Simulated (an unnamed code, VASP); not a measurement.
# ZrSnSe3S (1T-ZrSSe under 1T-SnSe2, AC) in two plane-wave programs

Wanted: the spread between two codes on one cell, functional and k mesh. The cell is taken from a series of runs on this material, whose earlier steps may have relaxed, scaled, displaced or heated it; both programs get it as it stands.

Calculated with the unnamed code; plane waves, with VASP 6.6.1 beside it; PBE with D3(BJ).

**1. The starting structure**

The cell holds 6 atoms: 3 Se, 1 Zr, 1 S and 1 Sn. Its edges and angles: a = 3.758 Å, b = 3.758 Å, c = 27.721 Å, α = 90.0°, β = 90.0°, γ = 120.0°. Vacuum lies along c.

Coordinates:

```cif
data_structure
_symmetry_space_group_name_H-M 'P 1'
_symmetry_Int_Tables_number 1
_cell_length_a 3.7579
_cell_length_b 3.7579
_cell_length_c 27.7210
_cell_angle_alpha 90.000
_cell_angle_beta 90.000
_cell_angle_gamma 120.000
_cell_volume 339.02
loop_
_atom_site_label
_atom_site_type_symbol
_atom_site_fract_x
_atom_site_fract_y
_atom_site_fract_z
_atom_site_occupancy
Se1 Se 0.66667 0.33333 0.32466 1
Se2 Se 0.33333 0.66667 0.55828 1
Se3 Se 0.00000 0.00000 0.67534 1
Zr4 Zr 0.00000 0.00000 0.38320 1
S5 S 0.33333 0.66667 0.43260 1
Sn6 Sn 0.66667 0.33333 0.61681 1
```

**2. VASP: single point, PBE with D3(BJ)**

With cell and atoms fixed, the geometry can't cause a difference; cores, projectors, grids and the points listed under the comparison can.

Lines of VASP's logs that name or quote its potential files are left out.

File INCAR:

```
SYSTEM = ZrSnSe3S
PREC = Accurate
ENCUT = 400
EDIFF = 1E-06
NELM = 120
ISMEAR = -1
SIGMA = 0.02585
LREAL = .FALSE.
ALGO = Normal
GGA = PE
IVDW = 12
NBANDS = 31
LASPH = .TRUE.
LORBIT = 11
LWAVE = .FALSE.
LCHARG = .FALSE.
ISIF = 2
LDIPOL = .TRUE.
IDIPOL = 3
DIPOL = 0.5 0.5 0.498
LVHAR = .TRUE.
GGA_COMPAT = .FALSE.
EFERMI = MIDGAP
NELMDL = -8
KPAR = 2
```

File POSCAR:

```
ZrSnSe3S
1.0
    3.7579044168      0.0000000000      0.0000000000
   -1.8789522084      3.2544406899      0.0000000000
    0.0000000000      0.0000000000     27.7209981306
Se Zr S Sn
3 1 1 1
Direct
    0.6666666667      0.3333333333      0.3246636343
    0.3333333333      0.6666666667      0.5582752522
    0.0000000000      0.0000000000      0.6753363657
    0.0000000000      0.0000000000      0.3831981519
    0.3333333333      0.6666666667      0.4325967481
    0.6666666667      0.3333333333      0.6168124824
```

File KPOINTS:

```
Automatic mesh
0
Gamma
12 12 1
0 0 0
```

The projector-augmented-wave data sets are Se, Zr_sv, S and Sn_d (PBE family, release 64).

The run is started by

```sh
mpirun -np 2 vasp_std
```

Numbers of over 12 decimals in the logs are rounded to 6 here.

Output:

```text
[banner, memory and clock lines left out]
running    2 mpi-ranks, on    1 nodes
 distrk:  each k-point on    1 cores,    2 groups
 distr:  one band on    1 cores,    1 groups

 POSCAR found type information on POSCAR SeZrS Sn
 POSCAR found :  4 types and       6 ions
 LDA part: xc-table for (Slater+PW92), standard interpolation
 POSCAR, INCAR and KPOINTS ok, starting setup
 FFT: planning ... GRIDC
 FFT: planning ... GRID_SOFT
 FFT: planning ... GRID
 WAVECAR not read
 entering main loop
       N       E                     dE             d eps       ncg     rms          rms(c)
DAV:   1     0.435925650660E+03    0.43593E+03   -0.19287E+04  1321   0.116E+03
DAV:   2     0.176220602182E+02   -0.41830E+03   -0.40770E+03  1495   0.306E+02
DAV:   3    -0.314294058604E+02   -0.49051E+02   -0.48623E+02  1726   0.119E+02
DAV:   4    -0.343099000730E+02   -0.28805E+01   -0.28703E+01  1983   0.261E+01
DAV:   5    -0.345032217769E+02   -0.19332E+00   -0.19329E+00  1830   0.357E+00
DAV:   6    -0.345058352780E+02   -0.26135E-02   -0.26134E-02  1743   0.622E-01
DAV:   7    -0.345059411933E+02   -0.10592E-03   -0.10591E-03  1798   0.116E-01
DAV:   8    -0.345059463871E+02   -0.51938E-05   -0.51938E-05  1991   0.233E-02    0.151E+01
DAV:   9    -0.323550822895E+02    0.21509E+01   -0.65588E+00  1311   0.131E+01    0.717E+00
DAV:  10    -0.322918686795E+02    0.63214E-01   -0.88826E-01  1766   0.416E+00    0.285E+00
DAV:  11    -0.322960742137E+02   -0.42055E-02   -0.10838E-01  1492   0.170E+00    0.825E-01
DAV:  12    -0.322957519516E+02    0.32226E-03   -0.17208E-02  1644   0.701E-01    0.369E-01
DAV:  13    -0.322954991608E+02    0.25279E-03   -0.18934E-03  1754   0.262E-01    0.142E-01
DAV:  14    -0.322954333347E+02    0.65826E-04   -0.43619E-04  1508   0.102E-01    0.588E-02
[...]
DAV:  20    -0.322956784304E+02   -0.33981E-04   -0.28569E-06  1160   0.564E-03    0.350E-03
DAV:  21    -0.322957050015E+02   -0.26571E-04   -0.15785E-06  1098   0.499E-03    0.153E-03
DAV:  22    -0.322957192016E+02   -0.14200E-04   -0.87641E-07  1010   0.341E-03    0.914E-04
DAV:  23    -0.322957236900E+02   -0.44885E-05   -0.39656E-07  1024   0.209E-03    0.872E-04
DAV:  24    -0.322957313647E+02   -0.76746E-05   -0.30950E-07   994   0.169E-03    0.399E-04
DAV:  25    -0.322957344539E+02   -0.30893E-05   -0.89404E-08   954   0.984E-04    0.348E-04
DAV:  26    -0.322957378006E+02   -0.33466E-05   -0.15776E-07   957   0.995E-04    0.139E-04
DAV:  27    -0.322957384402E+02   -0.63966E-06   -0.26781E-08   932   0.597E-04
   1 F= -.34053040E+02 E0= -.34053040E+02  d E =-.151913E-06
```

OUTCAR, selected parts (step 2):

```text
ion  position               nearest neighbor table
   1  0.667  0.333  0.325-   4 2.71   4 2.71   4 2.71
   2  0.333  0.667  0.558-   6 2.71   6 2.71   6 2.71
   3  0.000  0.000  0.675-   6 2.71   6 2.71   6 2.71
   4  0.000  0.000  0.383-   5 2.57   5 2.57   5 2.57   1 2.71   1 2.71   1 2.71
   5  0.333  0.667  0.433-   4 2.57   4 2.57   4 2.57
   6  0.667  0.333  0.617-   3 2.71   3 2.71   3 2.71   2 2.71   2 2.71   2 2.71

  LATTYP: Found a hexagonal cell.
 ALAT       =     3.7579044168
 C/A-ratio  =     7.3767171955

 Subroutine GETGRP returns: Found  6 space group operations
 (whereof  6 operations were pure point group operations)

The static configuration has the point symmetry C_3v.

 Found     19 irreducible k-points:

   k-points           NKPTS =     19   k-points in BZ     NKDIM =     19   number of bands    NBANDS=     31

   dimension x,y,z NGX =    28 NGY =   28 NGZ =  192
   dimension x,y,z NGXF=    56 NGYF=   56 NGZF=  384

   ENCUT  =  400.0 eV  29.40 Ry    5.42 a.u.   6.13  6.13 45.21*2*pi/ulx,y,z

   NELECT =      50.0000    total number of electrons

 k-points in reciprocal lattice and weights: Automatic mesh
   0.00000000  0.00000000  0.00000000       0.007
   0.08333333  0.00000000  0.00000000       0.042
   0.16666667  0.00000000  0.00000000       0.042
   0.25000000  0.00000000  0.00000000       0.042
   0.33333333  0.00000000  0.00000000       0.042
   0.41666667  0.00000000  0.00000000       0.042
   0.50000000  0.00000000  0.00000000       0.021
   0.08333333  0.08333333  0.00000000       0.042
   0.16666667  0.08333333  0.00000000       0.083
[...]
0.33333333  0.25000000  0.00000000       0.083
   0.33333333  0.33333333  0.00000000       0.014

 dipolmoment           0.000000      0.000000     -0.014313 electrons x Angstroem

 average (electrostatic) potential at core
       1 -58.5477       2 -58.9508       3 -58.9319       4 -85.5933       5 -92.1915
       6-108.2547

 E-fermi :  -1.0191

 k-point     1 :       0.0000    0.0000    0.0000
  band No.  band energies     occupation
    ...
     21      -1.8358      2.00000
     22      -1.4516      2.00000
     23      -1.4516      2.00000
     24      -1.3324      1.99999
     25      -1.3324      1.99999
     26      -0.0535      0.00000
     27      -0.0535      0.00000
     28       0.3111      0.00000
     29       0.9209      0.00000
     30       1.8412      0.00000
    ...

 k-point     2 :       0.0833    0.0000    0.0000
  band No.  band energies     occupation
    ...
     21      -2.0711      2.00000
     22      -1.8812      2.00000
     23      -1.7786      2.00000
     24      -1.5694      2.00000
     25      -1.3902      2.00000
     26       0.0271      0.00000
     27       0.2092      0.00000
     28       0.6434      0.00000
     29       1.0912      0.00000
     30       2.2981      0.00000
    ...

 k-point     3 :       0.1667    0.0000    0.0000
  band No.  band energies     occupation
    ...
     21      -2.5854      2.00000
     22      -2.5103      2.00000
     23      -1.9424      2.00000
     24      -1.8507      2.00000
     25      -1.4204      2.00000
     26      -0.0353      0.00000
     27       0.6769      0.00000
     28       0.8930      0.00000
     29       1.2696      0.00000
     30       2.4770      0.00000
    ...

 Edisp (eV)   -1.75730

  Total      -0.00637    -0.00637     0.01901     0.00000    -0.00000    -0.00000
  in kB      -0.03012    -0.03012     0.08986     0.00000    -0.00000    -0.00000
  external pressure =        0.01 kB  Pullay stress =        0.00 kB

  energy-cutoff  :      400.00
  volume of cell :      339.02
      direct lattice vectors                 reciprocal lattice vectors
     3.757904417  0.000000000  0.000000000     0.266105757  0.153636231  0.000000000
    -1.878952208  3.254440690  0.000000000     0.000000000  0.307272461  0.000000000
     0.000000000  0.000000000 27.720998131     0.000000000  0.000000000  0.036073737

 POSITION                                       TOTAL-FORCE (eV/Angst)
 -----------------------------------------------------------------------------------
      1.87895      1.08481      9.00000         0.000000      0.000000     -0.016125
     -0.00000      2.16963     15.47595         0.000000      0.000000     -0.016577
      0.00000      0.00000     18.72100        -0.000000      0.000000      0.016621
      0.00000      0.00000     10.62264        -0.000000      0.000000      0.004187
     -0.00000      2.16963     11.99201        -0.000000      0.000000      0.011293
      1.87895      1.08481     17.09866         0.000000     -0.000000      0.000601
 -----------------------------------------------------------------------------------
    total drift:                               -0.000000      0.000000      0.000249

  FREE ENERGIE OF THE ION-ELECTRON SYSTEM (eV)
  ---------------------------------------------------
  free  energy   TOTEN  =       -34.0530404445 eV

  energy  without entropy=      -34.0530402926  energy(sigma->0) =      -34.05304037

 vacuum level on the upper side and lower side of the slab         4.404         4.616

 total charge
# of ion       s       p       d       tot
------------------------------------------
    1        1.463   2.393   0.026   3.882
    2        1.487   2.311   0.027   3.825
    3        1.484   2.314   0.027   3.825
    4        2.169   6.012   1.439   9.620
    5        1.343   2.418   0.000   3.761
    6        1.057   1.028  10.103  12.189
--------------------------------------------------
tot          9.003  16.476  11.623  37.101

[... 3 further parts left out ...]
```

**3. The unnamed code: single point, PBE with D3(BJ)**

The unnamed code runs on its default PAW (the set named soft_2) files.

The same cell, functional, mesh and smearing now go to the unnamed code, which takes its cutoff from its data sets.

File input.yaml:

```yaml
crystal:
  lattice:
    - [3.7579044168, 0.0, 0.0]
    - [-1.8789522084, 3.2544406899, 0.0]
    - [0.0, 0.0, 27.7209981306]
  atoms:
    - { symbol: Se, position: [0.6666666667, 0.3333333333, 0.3246636343] }
    - { symbol: Zr, position: [0.0, 0.0, 0.3831981519] }
    - { symbol: S, position: [0.3333333333, 0.6666666667, 0.4325967481] }
    - { symbol: Se, position: [0.3333333333, 0.6666666667, 0.5582752522] }
    - { symbol: Sn, position: [0.6666666667, 0.3333333333, 0.6168124824] }
    - { symbol: Se, position: [0.0, 0.0, 0.6753363657] }
kpoints:
  mp_grid: { grid: [12, 12, 1] }
  band_path:
    path: [[0, 0, 0], [0.5, 0, 0], [0.33333333, 0.33333333, 0], [0, 0, 0]]
    npoints: 16
hamiltonian:
  xc: pbe
  dispersion: d3bj
scf:
  occupations: { method: fermi_dirac, width: 0.02585 }
  convergence: { dr2_threshold: 1.0e-10 }
efield:
  axis: 3
  dipole_correction: true
  ramp_position: 0.97
  ramp_width: 0.06
  amplitude: 0
output:
  dos: { projected: true, e_range: [-6, 5] }
  write_potential: true
  write_density: true
  volumetric_format: npy
  elf: true
```

The run is started by

```sh
dft run input.yaml --threads 2 --pin off --max-ram 4096MiB --backend cpu --events-out ev --progress --plain --runs-dir out
```

Output:

```text
Engine: dft, x86_64-unknown-linux-gnu
Pseudopotentials: kind: paw
Pseudopotential: Se, paw, valence charge 16, recommended cutoff 420 eV (normal), Se.paw
Pseudopotential: Zr, paw, valence charge 12, recommended cutoff 420 eV (normal), Zr.paw
Pseudopotential: S, paw, valence charge 6, recommended cutoff 420 eV (normal), S.paw
Pseudopotential: Sn, paw, valence charge 14, recommended cutoff 420 eV (normal), Sn.paw
Functional definition: PBE
  parameter kappa = 0.804
  parameter beta = 0.066725
  exchange = pbe_x(kappa = kappa, mu = beta*pi^2/3)
  correlation = pbe_c(beta = beta)
Crystal: 6 atoms, lattice volume = 339.024 Å³
Basis set: ecut = 420 eV, 6633 PW (Γ)
Bands: 48, of which v1, the nominal top of the filled ones, is band 40 counted from 1 (39 counted from 0)
Symmetry: 6 space group operations
Space group: P3m1 (ITA 156), of the structure as read, at distance tolerance 7.0e-5 Å
k-points: 19 of 144 (time reversal used)
Non-local potential: Se, projectors of the file, l = 0: 2, l = 1: 2, l = 2: 3, l = 3: 1
Non-local potential: Zr, projectors of the file, l = 0: 3, l = 1: 2, l = 2: 2, l = 3: 2
Non-local potential: S, projectors of the file, l = 0: 2, l = 1: 2, l = 2: 2
Non-local potential: Sn, projectors of the file, l = 0: 2, l = 1: 2, l = 2: 2, l = 3: 2
PAW form: soft (Blöchl's): semilocal exchange-correlation on the pseudo side does not see the compensation charge
PAW one-centre angular grid: Se, 590 points (default); XC on 64 Gauss nodes
PAW one-centre angular grid: Zr, 590 points (default); XC on 64 Gauss nodes
PAW one-centre angular grid: S, 110 points (default); XC on 64 Gauss nodes
PAW one-centre angular grid: Sn, 590 points (default); XC on 64 Gauss nodes
Initial density: superposition of atomic densities (neutral atoms: chi_scale 0, normalization atom), corrected by the library's trained network
Initial wavefunctions: pseudopotential atomic-orbital guess
Functional: x = pbe(κ = 0.804, μ = 0.219515), c = pbe(β = 0.066725)
SCF iter   1: F=—  HF=-27524.421145 eV  |F-HF|=—  |Δ(HF+E_count)|=         —  Δρ=1.09e-3  dr2=2.39e-2  ethr=1.77e-3  p=0.015 e·Å  D=8.08e-3 V/Å  ΔV_dip=-0.22 eV  dr2_dipole=5.44e-6  V_vac-E_F(+/−)=5.35/5.57 eV  ⟨swp⟩=10.1  Hψ=3858  notcnv=0  defer=3
efield: sawtooth ramp at fractional position 0.9700 (set: `efield.ramp_position`, or a place that a band, a saddle search or an elastic batch's reference lends), width 0.0600; the density the first Hamiltonian is built on has a dipole p = 0.015 e·Å; the dipole correction subtracts the counter field D = 8.08e-3 V/Å, which shifts the + side's vacuum level by -0.22 eV against the − side's; the planar-averaged density in the ramp window peaks in size at 8.5e-6 e/Å³
preconditioner: auto → Resta (q_TF=auto, 2.145 Å⁻¹)  ε∞=2.9  [insulator: Δε(μ)=0.619 eV  Ē_g=8.366 eV  σ=0.026 eV  W_gap=1.00  n_scr=72 (ndim 8)  ℏωp=11.4 eV  f_vac=0.550  D(μ)=0.00/eV (n_scr^D=0)  ε∞_Penn≈2.9  vacuum switching on, ρ_ref=5.1e-3 e/Å³]
SCF iter   2: F=—  HF=-27524.419730 eV  |F-HF|=—  |Δ(HF+E_count)|=   1.42e-3  Δρ=9.17e-4  dr2=1.68e-2  ethr=2.98e-5  p=0.015 e·Å  D=8.05e-3 V/Å  ΔV_dip=-0.22 eV  dr2_dipole=9.75e-8  V_vac-E_F(+/−)=5.45/5.68 eV  ⟨swp⟩=2.9  Hψ=1636  notcnv=0  defer=67
SCF iter   3: F=—  HF=-27524.418204 eV  |F-HF|=—  |Δ(HF+E_count)|=   1.53e-3  Δρ=4.14e-4  dr2=4.81e-4  ethr=2.10e-5  p=0.015 e·Å  D=8.16e-3 V/Å  ΔV_dip=-0.23 eV  dr2_dipole=2.05e-5  V_vac-E_F(+/−)=5.40/5.63 eV  ⟨swp⟩=2.1  Hψ=1060  notcnv=0  defer=67
SCF iter   4: F=—  HF=-27524.418870 eV  |F-HF|=—  |Δ(HF+E_count)|=   6.66e-4  Δρ=1.64e-4  dr2=2.15e-4  ethr=6.01e-7  p=0.013 e·Å  D=6.95e-3 V/Å  ΔV_dip=-0.19 eV  dr2_dipole=4.62e-5  V_vac-E_F(+/−)=5.42/5.62 eV  ⟨swp⟩=2.0  Hψ=1147  notcnv=0  defer=67
SCF iter   5: F=—  HF=-27524.418926 eV  |F-HF|=—  |Δ(HF+E_count)|=   5.68e-5  Δρ=5.81e-5  dr2=3.58e-5  ethr=2.69e-7  p=0.015 e·Å  D=7.86e-3 V/Å  ΔV_dip=-0.22 eV  dr2_dipole=1.54e-5  V_vac-E_F(+/−)=5.41/5.63 eV  ⟨swp⟩=2.0  Hψ=1045  notcnv=0  defer=67
SCF iter   6: F=—  HF=-27524.418924 eV  |F-HF|=—  |Δ(HF+E_count)|=   2.15e-6  Δρ=2.83e-5  dr2=3.08e-6  ethr=4.47e-8  p=0.014 e·Å  D=7.44e-3 V/Å  ΔV_dip=-0.21 eV  dr2_dipole=1.92e-7  V_vac-E_F(+/−)=5.42/5.63 eV  ⟨swp⟩=2.0  Hψ=995  notcnv=0  defer=67
SCF iter   7: F=—  HF=-27524.419033 eV  |F-HF|=—  |Δ(HF+E_count)|=   1.09e-4  Δρ=1.27e-5  dr2=6.16e-7  ethr=3.85e-9  p=0.014 e·Å  D=7.48e-3 V/Å  ΔV_dip=-0.21 eV  dr2_dipole=1.51e-8  V_vac-E_F(+/−)=5.42/5.63 eV  ⟨swp⟩=2.0  Hψ=1249  notcnv=0  defer=67
SCF iter   8: F=—  HF=-27524.419034 eV  |F-HF|=—  |Δ(HF+E_count)|=   3.91e-7  Δρ=4.05e-6  dr2=5.88e-8  ethr=7.71e-10  p=0.014 e·Å  D=7.45e-3 V/Å  ΔV_dip=-0.21 eV  dr2_dipole=4.23e-12  V_vac-E_F(+/−)=5.42/5.63 eV  ⟨swp⟩=2.0  Hψ=1069  notcnv=0  defer=67
SCF iter   9: F=—  HF=-27524.419034 eV  |F-HF|=—  |Δ(HF+E_count)|=   1.18e-7  Δρ=1.09e-6  dr2=6.17e-9  ethr=7.34e-11  p=0.014 e·Å  D=7.45e-3 V/Å  ΔV_dip=-0.21 eV  dr2_dipole=5.20e-13  V_vac-E_F(+/−)=5.42/5.63 eV  ⟨swp⟩=2.0  Hψ=1233  notcnv=0  defer=67
SCF iter  10: F=—  HF=-27524.419034 eV  |F-HF|=—  |Δ(HF+E_count)|=   1.84e-8  Δρ=4.12e-7  dr2=5.72e-10  ethr=7.72e-12  p=0.014 e·Å  D=7.45e-3 V/Å  ΔV_dip=-0.21 eV  dr2_dipole=6.91e-13  V_vac-E_F(+/−)=5.42/5.63 eV  ⟨swp⟩=2.1  Hψ=1152  notcnv=0  defer=67
SCF iter  11: F=—  HF=-27524.419034 eV  |F-HF|=—  |Δ(HF+E_count)|=   2.24e-9  Δρ=1.05e-7  dr2=1.08e-10  ethr=1.00e-12  p=0.014 e·Å  D=7.45e-3 V/Å  ΔV_dip=-0.21 eV  dr2_dipole=4.84e-14  V_vac-E_F(+/−)=5.42/5.63 eV  ⟨swp⟩=10.4  Hψ=3084  notcnv=0
SCF iter  12: F=-27524.419034 eV  HF=-27524.419034 eV  |F-HF|=2.55e-11  |Δ(HF+E_count)|=  6.55e-11  Δρ=6.01e-8  dr2=8.84e-11  ethr=1.00e-12  p=0.014 e·Å  D=7.45e-3 V/Å  ΔV_dip=-0.21 eV  dr2_dipole=1.01e-14  V_vac-E_F(+/−)=5.42/5.63 eV  ⟨swp⟩=2.5  Hψ=1738  notcnv=0
SCF 1 converged in 12 iterations: F = -27524.419034 eV  dr2 = 8.84e-11
  greatest PAW one-centre occupation: 1.000 electrons in one spin orbital (limit 2), on the Se atom at site 5 (counted from 0), in its partial waves of l = 2
NSCF: frozen V_eff on 49 k-points
efield: sawtooth ramp at fractional position 0.9700 (kept from the solve that this one continues, or follows in the run), width 0.0600; the density the first Hamiltonian is built on has a dipole p = 0.014 e·Å; the dipole correction subtracts the counter field D = 7.45e-3 V/Å, which shifts the + side's vacuum level by -0.21 eV against the − side's; the planar-averaged density in the ramp window peaks in size at 3.8e-6 e/Å³
WARN: The output density's exchange-correlation potential varies sharply where the density is thin. Do not read a vacuum level from v_tot or v_xc, or from such a field of the output density. On a cell that repeats whose density bears no net charge and no dipole along the vacuum's axis use v_es (v_loc + v_h of the components); under efield.dipole_correction with no amplitude use v_es + v_field, which holds any externa [...]
SCF converged after 12 iterations
Free energy (F): -27524.419034 eV
Harris-Foulkes:  -27524.419034 eV  (|F-HF|=2.55e-11)
Internal energy: -27524.419034 eV  (E = F + TS)
E sigma→0 (E₀):  -27524.419034 eV
Entropy (-TS):   -0.000000 eV (-0.000 meV/atom)
Fermi energy:    0.634561 eV
Dipole field:    D = 0.007445 V/Å  (p = 0.013950 e·Å, saw-weighted, corrected)
Work function:   Φ+ = 5.4225 eV   Φ− = 5.6289 eV
Levels:          The Fermi level and band energies are counted from a zero that moves with the ramp; work functions are not
--- Per-component energies (eV) ---
  E_band       = -2011.660232
  E_kinetic    = 982.662970
  E_local      = -74639.856078  (includes V_loc(G=0)·N_el)
  E_nonlocal   = -1712.115047
  E_hartree    = 36908.069166
  E_xc         = -953.453532
  E_vxc        = -668.537027  (∫ρ·V_xc dr)
  E_paw        = -13428.385972  (= ΣΔE_a)
  E_vpaw       = 210.206666  (= ΣTr[D̂ρ^β])
  E_aug_tail   = -0.001782  (compensation charges beyond the density's cutoff)
  E_efield     = 0.000052  (sawtooth field / dipole correction)
  E_vefield    = -0.157115  (∫n·V_field dr)
  E_ewald      = 25320.418735
  E_disp       = -1.757545  (pairwise vdW)
  E_smearing   = -0.000000  (= −TS)
  E_closure    = -0.000000  (closes the sum)
  Σ components = -27524.419034   (vs F -27524.419034, Δ=0.00e0)
--- Band table (eV; the first three rows and the last of 19) ---
  k-point 0: bands = [... 36 lower, 0.2024, 0.2024, 0.3155, 0.3155, 1.5930, 1.5930, 1.9686, 2.5727, ... 4 higher]
  k-point 1: bands = [... 36 lower, -0.2292, -0.1286, 0.0783, 0.2640, 1.6737, 1.8553, 2.2981, 2.7436, ... 4 higher]
  k-point 2: bands = [... 36 lower, -0.8537, -0.2946, -0.2037, 0.2338, 1.6121, 2.3225, 2.5479, 2.9190, ... 4 higher]
  k-point 18: bands = [... 36 lower, -1.5847, -1.5382, -0.8321, -0.6931, 1.8951, 2.2578, 2.8280, 3.1250, ... 4 higher]
```

It took 64 s on 2 threads of Intel Xeon at 2.50GHz (Skylake/Cascade Lake), shared host; peak memory 0.91 GiB.

**4. Differences**

Known differences besides the potentials themselves: the data sets hold 80 valence electrons in the unnamed code (on its default PAW (the set named soft_2) files) and 50 in VASP; the cutoff is 420 eV in the unnamed code and 400 eV in VASP. Total energies have different zeros and are not compared.

The two programs side by side:

```csv
quantity,unnamed code,VASP,difference
gap on the k mesh (eV),0.638,0.628,+0.009
```

A gap on the mesh is an upper bound, since the band edges may lie between its points. Where the cell holds vacuum, a pressure given here is an average over it and none of the material.

**5. Summary of results**

```json
{"difference in gap on the k mesh (single point, PBE with D3(BJ))": "0.0094 eV"}
```

The difference in gap on the k mesh is 0.0094 eV (single point, PBE with D3(BJ)), within the 0.08 eV picked in this series as the mark of a large difference. The data sets hold unlike numbers of valence electrons (80 in the unnamed code and 50 in VASP), so part of the differences may come from the potentials. How closely two codes agree says nothing of how well the functional describes the real material.

[Lines on the potential files, build, host, timing and source positions are cut from VASP's logs without a mark.]

[Logs are printed without paths, hosts, clocks, repeated set-up lines and the standing remarks that a program may print on its own settings, such as how far it seeks lower states.]

[Hosts, paths, dates, database ids (printed as entryN), source tags and the programs' standing remarks are cut or masked in the printed files.]

[VASP runs that did not converge can be left out without a line of their own.]
